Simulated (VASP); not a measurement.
```xyz
3
Lattice="1.7387 -3.0115 0.0000 1.7387 3.0115 0.0000 0.0000 0.0000 5.8974" Properties=species:S:1:pos:R:3 pbc="T T T"
Ti     0.0000     0.0000     0.0000
Se     1.7387     1.0038     1.5448
Se     1.7387    -1.0038     4.3526
```

All values below come from PBEsol GGA, VASP's PBE PAW potentials (set 64) (plane waves; VASP). Numerical set-up: 480 eV cut-off, 14×14×8 Γ-centred mesh, first-order Methfessel-Paxton smearing of 0.10 eV, potentials Ti_sv Se.

Without a dispersion term in the relaxation, distances and binding between the weakly bound layers, chains or molecules are unreliable, and so is what depends on them.

Each row applies one change to this cell, which was relaxed at other settings and keeps the small stress of the first row; at a fixed cut-off the stress holds a Pulay part, so it need not integrate to ΔE exactly. Stress is in GPa, positive when the cell is compressed.

| change | ΔE (meV/atom) | σxx | σyy | σzz | largest shear component, with its sign (GPa) |
|---|---|---|---|---|---|
| none | 0.0 | 0.02 | 0.02 | 0.42 | 0.00 |
| isotropic strain of -1.5 % with the ions relaxed | 7.2 | 2.60 | 2.60 | 1.92 | 0.00 |
| isotropic strain of +2.0 % with the ions relaxed | 7.9 | -2.73 | -2.73 | -0.81 | 0.00 |
| isotropic strain of -2.0 % with the ions relaxed | 12.5 | 3.60 | 3.60 | 2.61 | 0.00 |
| isotropic strain of +2.5 % with the ions relaxed | 12.3 | -3.29 | -3.29 | -0.95 | 0.00 |
| isotropic strain of -2.5 % with the ions relaxed | 19.6 | 4.66 | 4.66 | 3.40 | 0.00 |
| isotropic strain of +3.0 % with the ions relaxed | 17.7 | -3.85 | -3.85 | -1.06 | 0.00 |
| isotropic strain of -3.0 % with the ions relaxed | 28.4 | 5.80 | 5.80 | 4.31 | 0.00 |

Failed runs are left out, and for metals the shear rows, which the mesh's noise covers.

The compound is TiSe2 in the 1T layered structure.
